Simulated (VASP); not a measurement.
VASP runs on Sn$_{2}$Pt (space group Fm-3m) share one base input (LDA (Ceperley-Alder, Perdew-Zunger), plane waves, VASP's LDA PAW potentials (set 64)) and change the settings named in each case.

**INCAR**
```
! general
SYSTEM =Sn2Pt
PREC   =Accurate
ENCUT  =300
LREAL  =F   ! projection in real space or not
LASPH  =T

! electronic loop
EDIFF  =1E-6   ! SCF stop (eV)
NELM   =100
ALGO   =Normal   ! blocked Davidson
LMAXMIX=6   ! l cut-off of mixed one-centre charges

! smearing
ISMEAR =0
SIGMA  =0.272

! ions
ISIF   =2

! output
LWAVE  =F
LCHARG =F
```

### POSCAR
```
Sn2Pt
1
    0.0000000000     3.2430950000     3.2430950000
    3.2430950000     0.0000000000     3.2430950000
    3.2430950000     3.2430950000     0.0000000000
Sn Pt
2 1
Direct
  0.7500000000   0.7500000000   0.7500000000
  0.2500000000   0.2500000000   0.2500000000
  0.0000000000   0.0000000000   0.0000000000
```

### KPOINTS
```
K-points
0
G
 12 12 12
```

POTCAR, in this order: Sn_d Pt (LDA.64 set). Program: vasp_std.

| change | E(σ→0) (eV/atom) | pressure (GPa) | −TS (eV) |
|---|---|---|---|
| base run | -5.9537 | -4.12 | -0.0429 |
| GGA = PS, POTCAR Sn_d Pt (PBE.64 set) | -5.6255 | -2.00 | -0.0425 |
| GGA_COMPAT = .FALSE., LNONCOLLINEAR = .TRUE., LSORBIT = .TRUE., MAGMOM = 0.0 0.0 0.0 0.0 0.0 0.0 0.0 0.0 0.0, program vasp_ncl | -6.1013 | -4.25 | -0.0432 |
| KPOINTS 4×4×4 Γ-centred mesh | -5.9476 | -4.46 | -0.0250 |
 Energies of different potentials or functionals have different zeros.  Unless said otherwise, spin-orbit coupling is left out, though it shifts the bands of the heavy elements here. At 300 eV the pressure can carry a Pulay error.

Left out are runs that ran out of time, are held back, or changed the cell or the kind of run, fixed moments of cells without a moment, rows past the twelfth, gaps on odd meshes, pressures of charged cells and columns that move by less than the noise.

The structure comes from a computed database's Sn2Pt entry; how it stands against other phases isn't given here. The cell was not relaxed at this level.
